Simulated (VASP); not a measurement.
All values below come from PBE GGA, VASP's PBE PAW potentials (set 64) (plane waves; VASP).

A VASP calculation is set up with these files.

**KPOINTS**
```
Automatic mesh
0
Gamma
15 15 15
0 0 0
```

File POSCAR:
```
ZrN
1.0
  0.0000000000   2.2978360939   2.2978360939
  2.2978360939   0.0000000000   2.2978360939
  2.2978360939   2.2978360939   0.0000000000
Zr N
1 1
Direct
  0.0000000000   0.0000000000   0.0000000000
  0.5000000000   0.5000000000   0.5000000000
```

**INCAR**
```
SYSTEM  =  ZrN
PREC  =  Normal; ENCUT  =  450; LREAL  =  .False.
LASPH  =  .True.
EDIFF  =  1E-5; NELM  =  100; NELMIN  =  4
ALGO  =  Fast; LMAXMIX  =  4
ISMEAR  =  1; SIGMA  =  0.1
GGA  =  PE
IBRION  =  2; NSW  =  20; ISIF  =  2
EDIFFG  =  -0.03
LWAVE  =  .False.; LCHARG  =  .False.
```

POTCAR, in this order: Zr_sv N (PBE.64 set). Program: vasp_std.

Q: Predict the energy per atom (σ→0), band gap (on the k-mesh).

A: 
- energy per atom (σ→0) = -982.8 kJ/mol-atom
- band gap (on the k-mesh) = none (metal, semimetal or under 0.01 eV)

File OSZICAR:
```
...
RMM:  11    -0.203719520251E+02   -0.22271E-02   -0.22523E-02  4075   0.775E-01    0.131E-01
RMM:  12    -0.203723933970E+02   -0.44137E-03   -0.57870E-03  4158   0.405E-01    0.799E-02
RMM:  13    -0.203726505573E+02   -0.25716E-03   -0.29648E-03  3966   0.238E-01    0.853E-02
RMM:  14    -0.203726360759E+02    0.14481E-04   -0.93469E-04  3872   0.231E-01    0.295E-02
RMM:  15    -0.203726786668E+02   -0.42591E-04   -0.48604E-04  3573   0.122E-01    0.243E-02
RMM:  16    -0.203726924127E+02   -0.13746E-04   -0.15489E-04  3123   0.710E-02    0.128E-02
RMM:  17    -0.203727000191E+02   -0.76064E-05   -0.78849E-05  2646   0.435E-02
   1 F= -.20372700E+02 E0= -.20372730E+02  d E =-.203727E+02
```

The compound is ZrN in the rock salt structure. It was relaxed first. The electron count is odd and the run is not spin-polarised, which forces a metal.
